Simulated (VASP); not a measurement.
# WSeS in VASP: single point with PBEsol+D3(BJ)

Aim: the single point of WSeS with PBEsol+D3(BJ).

All numbers are computed with VASP 6.6.1; they aren't measurements. Logs are shortened: lines on timing, memory, paths and dates and some standing lists are left out, and cuts for length are marked.

## (1) The structure

The cell holds a slab with vacuum, 3 atoms: a = 3.206 Å, b = 3.206 Å, c = 25.980 Å, α = 90.00°, β = 90.00°, γ = 120.00°.

The cell was built by a generator and needn't be a form met in nature.

## (2) Single point, PBEsol+D3(BJ)

Input file INCAR:

```
ALGO = Fast
DIPOL = 0.5 0.5 0.360
EDIFF = 1E-6
ENCUT = 520
GGA = PS
IDIPOL = 3
ISIF = 2
ISMEAR = 0
IVDW = 12
LASPH = T
LCHARG = T
LDIPOL = T
LELF = T
LREAL = F
LVACPOTAV = T
LVHAR = T
LWAVE = F
NBANDS = 20
NELM = 100
PREC = Accurate
SIGMA = 0.04
```

Input file KPOINTS:

```
k-points
0
Gamma
  12 12 1
```

Input file POSCAR:

```
WSeS
1.0
    3.2057022879      0.0000000000      0.0000000000
   -1.6028511439      2.7762196183      0.0000000000
    0.0000000000      0.0000000000     25.9800000000
S W Se
1 1 1
Direct
    0.6666666667      0.3333333333      0.2987457781
    0.3333333333      0.6666666667      0.3576582573
    0.6666666667      0.3333333333      0.4231007740
```

Potentials or basis: VASP PAW PBE potentials, release 64 (S, W_sv, Se).

Launch:

```sh
$ cat potpaw_PBE.64/S/POTCAR potpaw_PBE.64/W_sv/POTCAR potpaw_PBE.64/Se/POTCAR > POTCAR
$ mpirun -np 1 vasp_std > vasp.out
```

OUTCAR:

```text
EDIFF = 1E-6
   ENCUT = 520
   GGA = PS
   ISIF = 2
   ISMEAR = 0
   IVDW = 12
   LASPH = T
   LREAL = F
   NELM = 100
   PREC = Accurate
 IVDW          = 12

 ion  position               nearest neighbor table
   1  0.667  0.333  0.299-   2 2.40   2 2.40   2 2.40
   2  0.333  0.667  0.358-   1 2.40   1 2.40   1 2.40   3 2.51   3 2.51   3 2.51
   3  0.667  0.333  0.423-   2 2.51   2 2.51   2 2.51

  LATTYP: Found a hexagonal cell.
 ALAT       =     3.2057022879
 C/A-ratio  =     8.1043084063

  Lattice vectors:

 A1 = (   3.2057022879,   0.0000000000,   0.0000000000)
 A2 = (  -1.6028511439,   2.7762196183,   0.0000000000)
 A3 = (   0.0000000000,   0.0000000000,  25.9800000000)

Analysis of symmetry for initial positions (statically):
=====================================================================
 Subroutine PRICEL returns:
 Original cell was already a primitive cell.

 Routine SETGRP: Setting up the symmetry group for a
 hexagonal supercell.

 Subroutine GETGRP returns: Found  6 space group operations
 (whereof  6 operations were pure point group operations)
 out of a pool of 24 trial point group operations.

The static configuration has the point symmetry C_3v.

Analysis of symmetry for dynamics (positions and initial velocities):
=====================================================================
 Subroutine PRICEL returns:
 Original cell was already a primitive cell.

 Routine SETGRP: Setting up the symmetry group for a
 hexagonal supercell.

 Subroutine GETGRP returns: Found  6 space group operations
 (whereof  6 operations were pure point group operations)
 out of a pool of 24 trial point group operations.

The dynamic configuration has the point symmetry C_3v.

 Subroutine INISYM returns: Found  6 space group operations
 (whereof  6 operations are pure point group operations),
 and found     1 'primitive' translations

----------------------------------------------------------------------------------------

                                     Primitive cell

  volume of cell :     231.2151

  direct lattice vectors                    reciprocal lattice vectors
     3.205702288  0.000000000  0.000000000     0.311944126  0.180101025  0.000000000
    -1.602851144  2.776219618  0.000000000     0.000000000  0.360202051  0.000000000
     0.000000000  0.000000000 25.980000000     0.000000000  0.000000000  0.038491147

  length of vectors
     3.205702288  3.205702288 25.980000000     0.360202051  0.360202051  0.038491147

  position of ions in fractional coordinates (direct lattice)
     0.666666667  0.333333333  0.298745778
     0.333333333  0.666666667  0.357658257
     0.666666667  0.333333333  0.423100774

  ion indices of the primitive-cell ions
   primitive index   ion index
                 1           1
                 2           2
                 3           3

----------------------------------------------------------------------------------------

 KPOINTS: k-points

Automatic generation of k-mesh.
 Grid dimensions read from file:
 generate k-points for:   12   12    1

 Generating k-lattice:

  Cartesian coordinates                     Fractional coordinates (reciprocal lattice)
     0.025995344  0.015008419  0.000000000     0.083333333  0.000000000  0.000000000
     0.000000000  0.030016838  0.000000000     0.000000000  0.083333333  0.000000000
     0.000000000  0.000000000  0.038491147     0.000000000  0.000000000  1.000000000

  Length of vectors
     0.030016838  0.030016838  0.038491147

  Shift w.r.t. Gamma in fractional coordinates (k-lattice)
     0.000000000  0.000000000  0.000000000

 Subroutine IBZKPT returns following result:
 ===========================================

 Found     19 irreducible k-points:

 Following reciprocal coordinates:
            Coordinates               Weight
  0.000000  0.000000  0.000000      1.000000
  0.083333 -0.000000  0.000000      6.000000
  0.166667 -0.000000  0.000000      6.000000
  0.250000 -0.000000  0.000000      6.000000
  0.333333 -0.000000  0.000000      6.000000
  0.416667 -0.000000  0.000000      6.000000
[... 11 lines left out ...]
  0.333333  0.250000  0.000000     12.000000
  0.333333  0.333333  0.000000      2.000000
   k-points           NKPTS =     19   k-points in BZ     NKDIM =     19   number of bands    NBANDS=     20
   number of dos      NEDOS =    301   number of ions     NIONS =      3
   total plane-waves  NPLWV = 112896
   dimension x,y,z NGX =    24 NGY =   24 NGZ =  196
   dimension x,y,z NGXF=    48 NGYF=   48 NGZF=  392
   ions per type =               1   1   1
   NGX,Y,Z   is equivalent  to a cutoff of  12.45, 12.45, 12.54 a.u.
   NGXF,Y,Z  is equivalent  to a cutoff of  24.89, 24.89, 25.08 a.u.
 SYSTEM =  unknown system
   PREC   = accura    normal or accurate (medium, high low for compatibility)
   ISTART =      0    job   : 0-new  1-cont  2-samecut
   ICHARG =      2    charge: 1-file 2-atom 10-const
   ISPIN  =      1    spin polarized calculation?
   LNONCOLLINEAR =      F non collinear calculations
   LSORBIT =      F    spin-orbit coupling
   LASPH  =      T    aspherical Exc in radial PAW
   ENCUT  =  520.0 eV  38.22 Ry    6.18 a.u.   5.96  5.96 48.31*2*pi/ulx,y,z
   NELM   =    100;   NELMIN=  2; NELMDL= -5     # of ELM steps
   EDIFF  = 0.1E-05   stopping-criterion for ELM
   LREAL  =      F    real-space projection
   EDIFFG = 0.1E-04   stopping-criterion for IOM
   NSW    =      0    number of steps for IOM
   IBRION =     -1    ionic relax: 0-MD 1-quasi-New 2-CG
   NFREE  =      0    steps in history (QN), initial steepest desc. (CG)
   ISIF   =      2    stress and relaxation
   ISYM   =      2    0-nonsym 1-usesym 2-fastsym
   POTIM  = 0.5000    time-step for ionic-motion
   TEBEG  =    0.0;   TEEND  =   0.0 temperature during run
   PSTRESS=    0.0 pullay stress
   NELECT =      26.0000    total number of electrons
   NUPDOWN=      -1.0000    fix difference up-down
   EMIN   =  10.00;   EMAX   =-10.00  energy-range for DOS
   EFERMI =   0.00;   METHOD = LEGACY
   ISMEAR =     0;   SIGMA  =   0.04  broadening in eV -4-tet -1-fermi 0-gaus
   EFERMI_NEDOS =   21; number of points for ismear=-14 and -15
   IALGO  =     68    algorithm
   IMIX   =      4    mixing-type and parameters
     AMIX     =   0.40;   BMIX     =  1.00
     AMIX_MAG =   1.60;   BMIX_MAG =  1.00
  volume/ion in A,a.u.               =      77.07       520.11
  Fermi-wavevector in a.u.,A,eV,Ry     =   0.790182  1.493228  8.495313  0.624388
  Thomas-Fermi vector in A             =   1.895473
   LORBIT       =      0    0 simple, 1 ext, 2 COOP (PROOUT), +10 PAW based schemes
   GGA     = PS    functional components
   LHFCALC =     F    Hartree Fock is set to
   AEXX    =    0.0000 exact exchange contribution
   IVDW    =    12    specifies the selected vdW correction
   LEPSILON=     F    determine dielectric tensor
   LRPA    =     F    only Hartree local field effects (RPA)
 non-spin polarized calculation
 RMM-DIIS sequential band-by-band and
 Gauss-broadening in eV      SIGMA  =   0.04
  energy-cutoff  :      520.00
  volume of cell :      231.22
 maximum number of plane-waves:      6312
 NGX is ok and might be reduce to    24
   NGX = 11   NGY = 11   NGZ = 97

 dipolmoment           0.000000      0.000000      0.000016 electrons x Angstroem

 number of electron      26.0000003 magnetization

 dipolmoment           0.000000      0.000000     -0.033206 electrons x Angstroem

 Free energy of the ion-electron system (eV)
  ---------------------------------------------------
  ext. energy  EPLUGINS =         0.00000000
  ---------------------------------------------------
  free energy    TOTEN  =       -24.21265109 eV

  energy without entropy =      -24.21265109  energy(sigma->0) =      -24.21265109

 E-fermi :  -2.2632     XC(G=0):  -3.0714

 val. band max:       -2.5766732974   @ k =   0.3333   0.3333   0.0000
 cond. band min:      -0.7516953011   @ k =   0.3333   0.3333   0.0000
 fundamental gap:      1.8249779963
 Fermi energy:        -2.2632236076

 k-point     1 :       0.0000    0.0000    0.0000
  band No.  band energies     occupation
      1     -76.4608      2.00000
      2     -40.7385      2.00000
      3     -40.5635      2.00000
      4     -40.5635      2.00000
      5     -17.5186      2.00000
      6     -15.9269      2.00000
[... 12 lines left out ...]
     19       2.6814      0.00000
     20       2.9439      0.00000

 k-point     2 :       0.0833   -0.0000    0.0000
  band No.  band energies     occupation
      1     -76.4598      2.00000
      2     -40.7346      2.00000
      3     -40.5848      2.00000
      4     -40.5684      2.00000
      5     -17.4039      2.00000
      6     -15.8758      2.00000
[... 12 lines left out ...]
     19       2.9665      0.00000
     20       3.1207      0.00000

 k-point     3 :       0.1667   -0.0000    0.0000
  band No.  band energies     occupation
      1     -76.4570      2.00000
      2     -40.7237      2.00000
      3     -40.6428      2.00000
      4     -40.5820      2.00000
      5     -17.0755      2.00000
      6     -15.7305      2.00000
[... 12 lines left out ...]
     19       3.4199      0.00000
     20       3.5177      0.00000

 k-point     4 :       0.2500   -0.0000    0.0000
  band No.  band energies     occupation
      1     -76.4532      2.00000
      2     -40.7211      2.00000
      3     -40.7088      2.00000
      4     -40.6004      2.00000
      5     -16.5818      2.00000
      6     -15.5161      2.00000
[... 314 lines left out ...]
 k-point    18 :       0.3333    0.2500    0.0000
  band No.  band energies     occupation
      1     -76.4442      2.00000
      2     -40.8210      2.00000
      3     -40.7273      2.00000
      4     -40.6736      2.00000
      5     -15.0948      2.00000
      6     -14.8644      2.00000
[... 12 lines left out ...]
     19       4.9697      0.00000
     20       6.3186      0.00000

 k-point    19 :       0.3333    0.3333    0.0000
  band No.  band energies     occupation
      1     -76.4436      2.00000
      2     -40.7966      2.00000
      3     -40.7647      2.00000
      4     -40.6716      2.00000
      5     -14.9994      2.00000
      6     -14.8118      2.00000
[... 12 lines left out ...]
     19       4.3276      0.00000
     20       6.6039      0.00000

------------------------ aborting loop because EDIFF is reached ----------------------------------------

 Edisp (eV)   -0.80591

 E8    (eV) :    -0.5533

  FORCE on cell =-STRESS in cart. coord.  units (eV):
  Direction    XX          YY          ZZ          XY          YZ          ZX
  --------------------------------------------------------------------------------------
  -------------------------------------------------------------------------------------
  Total      -0.58046    -0.58046     0.24507    -0.00000     0.00000    -0.00000
  in kB      -4.02220    -4.02220     1.69816    -0.00000     0.00000    -0.00000
  external pressure =       -2.12 kB  Pullay stress =        0.00 kB

 VOLUME and BASIS-vectors are now :
 -----------------------------------------------------------------------------
  energy-cutoff  :      520.00
  volume of cell :      231.22
      direct lattice vectors                 reciprocal lattice vectors
     3.205702288  0.000000000  0.000000000     0.311944126  0.180101025  0.000000000
    -1.602851144  2.776219618  0.000000000     0.000000000  0.360202051  0.000000000
     0.000000000  0.000000000 25.980000000     0.000000000  0.000000000  0.038491147

 POSITION                                       TOTAL-FORCE (eV/Angst)
 -----------------------------------------------------------------------------------
      1.60285      0.92541      7.76142         0.000000      0.000000     -0.039706
     -0.00000      1.85081      9.29196        -0.000000      0.000000     -0.081811
      1.60285      0.92541     10.99216         0.000000      0.000000      0.121517
 -----------------------------------------------------------------------------------
    total drift:                                0.000000     -0.000000      0.000264

  FREE ENERGIE OF THE ION-ELECTRON SYSTEM (eV)
  ---------------------------------------------------
  free  energy   TOTEN  =       -25.0185619678 eV

  energy  without entropy=      -25.0185619678  energy(sigma->0) =      -25.01856197

 vacuum level on the upper side and lower side of the slab         2.538         3.214
```

Wall time 2.4 min (1 thread of Intel Xeon Platinum 8259CL at 2.50GHz (Skylake/Cascade Lake), shared host); peak memory 0.39 GiB.

Results:

```yaml
Free_energy: -25.0186 eV
Largest_force: 0.122 eV/Å
Band_gap_on_the_k_mesh: 1.83 eV, direct
Dispersion_energy_per_atom: -0.269 eV
Ionisation_potential_of_the_upper_face: 5.11 eV
```

Forces on the atoms (eV/Å):
```
S    0.000  0.000 -0.040
W    0.000  0.000 -0.082
Se   0.000  0.000  0.122
```

Caveat: the PAW data sets were made with another functional, which shifts forces and pressure a little; spin-orbit coupling is left out, which moves the levels of the heavy elements.
